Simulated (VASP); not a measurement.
# Al₃₁CrN₃₂: zero-field splitting by spin-spin coupling

Al₃₁CrN₃₂, defect, 64 atoms in the cell. PBE, spin-spin zero-field splitting; PAW potentials Al, N, Cr_pv (PBE set).

Spin moment (muB): 3.

## Input

INCAR.step1:
```
  ALGO = Normal
  EDIFF = 1E-6
  EDIFFG = -0.01
  ENCUT = 400
  GGA = PE
  IBRION = 2
  ISMEAR = 0
  ISPIN = 2
  ISYM = 0
  LASPH = T
  LCHARG = F
  LMAXMIX = 4
  LORBIT = 11
  LREAL = Auto
  LWAVE = T
  MAGMOM = 0.0469 0.0469 0.0469 0.0469 0.0469 0.0469 0.0469 0.0469 0.0469 0.0469 0.0469 0.0469 0.0469 0.0469 0.0469 0.0469 0.0469 0.0469 0.0469 0.0469 0.0469 0.0469 0.0469 0.0469 0.0469 0.0469 0.0469 0.0469 0.0469 0.0469 0.0469 0.0469 0.0469 0.0469 0.0469 0.0469 0.0469 0.0469 0.0469 0.0469 0.0469 0.0469 0.0469 0.0469 0.0469 0.0469 0.0469 0.0469 0.0469 0.0469 0.0469 0.0469 0.0469 0.0469 0.0469 0.0469 0.0469 0.0469 0.0469 0.0469 0.0469 0.0469 0.0469 0.0469
  NBANDS = 156
  NELM = 200
  NSW = 80
  NUPDOWN = 3
  PREC = Normal
  SIGMA = 0.01
```

INCAR.step2, as INCAR.step1 but for:
```
- EDIFFG = -0.01
- IBRION = 2
- ISYM = 0
- LASPH = T
- LCHARG = F
- LREAL = Auto
- LWAVE = T
- NSW = 80
+ LREAL = .FALSE.
+ LASPH = .TRUE.
+ LWAVE = .FALSE.
+ LCHARG = .FALSE.
+ ISYM = 3
+ LDMATRIX = .TRUE.
+ PRECFOCK = Fast
```

KPOINTS:
```
k-points
0
Gamma
  1 1 1
```

POSCAR.step1:
```
Al31CrN32
1.0
    8.8000000000      0.0000000000      0.0000000000
    0.0000000000      8.8000000000      0.0000000000
    0.0000000000      0.0000000000      8.8000000000
Al N Cr
31 32 1
Direct
    0.0013731700      0.2515330900      0.2505008000
    0.2498578600     -0.0018228600      0.2508166600
    0.2510413500      0.2496280700      0.0010034100
    0.0015511500      0.0001938600      0.5012875100
    0.0004363700      0.2481153200      0.7495498200
    0.2496209600      0.0006886000      0.7491059400
    0.2495884200      0.2489935500      0.5000432800
    0.0001664200      0.5011947500      0.0009930000
    0.0002742800      0.7503614100      0.2502110000
    0.2502153900      0.5018450400      0.2472622500
    0.2498879200      0.7504429000      0.0013714700
   -0.0011559600      0.5004817200      0.5010670400
   -0.0004185300      0.7479185000      0.7496787100
    0.2487230600      0.5008273400      0.7491207400
    0.2521109900      0.7502484300      0.4991724200
    0.4995142400     -0.0011534600      0.0005303000
    0.5017821800      0.2498427600      0.2511386200
    0.7490167800      0.0004377200      0.2527057100
    0.7484903500      0.2514879800      0.0014213500
    0.4979512600     -0.0015423900      0.4989783100
    0.5011883800      0.2496001200      0.7498971700
    0.7508912500      0.0002212600      0.7503436900
    0.7497220000      0.2513644000      0.4992028600
    0.5019901900      0.4997024700     -0.0008201500
    0.5008210200      0.7505985400      0.2478355200
    0.7503370500      0.4985513600      0.2491426000
    0.7509789500      0.7491046300      0.0004880300
    0.4996524400      0.5022801600      0.4999739800
    0.4987474200      0.7488268800      0.7490523700
    0.7502257200      0.5000769300      0.7511811600
    0.7502691100      0.7502247200      0.5004460500
    0.1249302600      0.1254090800      0.1259663300
    0.1259661500      0.3744560900      0.3730661400
    0.3741562300      0.1253943900      0.3722457300
    0.3745326800      0.3755830400      0.1244313500
    0.1238010100      0.1270641200      0.6266442900
    0.1247765700      0.3765726100      0.8765447800
    0.3737847600      0.1281140200      0.8740029300
    0.3747682300      0.3738217600      0.6251543100
    0.1235713900      0.6250568500      0.1262944400
    0.1253064500      0.8747629100      0.3768191600
    0.3740436400      0.6261619200      0.3747179000
    0.3753059500      0.8750958800      0.1252050300
    0.1249985000      0.6241697100      0.6244117000
    0.1255586300      0.8749335600      0.8737339900
    0.3742532500      0.6242667300      0.8749905100
    0.3752547900      0.8751545900      0.6243074800
    0.6250696000      0.1234935100      0.1217711000
    0.6249845000      0.3731669500      0.3739692600
    0.8736738000      0.1257571500      0.3736668800
    0.8753535000      0.3744832700      0.1236326500
    0.6232467700      0.1255591800      0.6254720300
    0.6259114100      0.3771117100      0.8753384700
    0.8753479600      0.1248869500      0.8751461300
    0.8746270100      0.3740077300      0.6272883200
    0.6229060300      0.6253090900      0.1255226000
    0.6251893300      0.8739247500      0.3747986800
    0.8744910200      0.6237929000      0.3749598600
    0.8745481000      0.8743825500      0.1257848100
    0.6238037800      0.6255062700      0.6243111000
    0.6254890200      0.8750816100      0.8752754000
    0.8738883700      0.6241197900      0.8740269000
    0.8751954100      0.8758452700      0.6262214700
   -0.0005725200      0.0000915200     -0.0018412000
```

Commands (each step's output is kept before the next begins):
```
cat potpaw_PBE.64/Al/POTCAR potpaw_PBE.64/N/POTCAR potpaw_PBE.64/Cr_pv/POTCAR > POTCAR
cp INCAR.step1 INCAR
cp POSCAR.step1 POSCAR
mpirun -np 4 vasp_gam > vasp.out
cp CONTCAR POSCAR
rm WAVECAR CHG
cp INCAR.step2 INCAR
mpirun -np 4 vasp_gam > vasp.out
```

## Result

- D (MHz): 15393
- D (cm^-1): 0.513
- E (MHz): 2

Limits: The spin-orbit part of D isn't included; other total spins weren't compared; the defect repeats every 8.8 Å, so neighbours still act on it.

VASP 6.6.1 took 751 s on 4 cores (Intel Xeon 6975P-C (Granite Rapids)), a shared host.
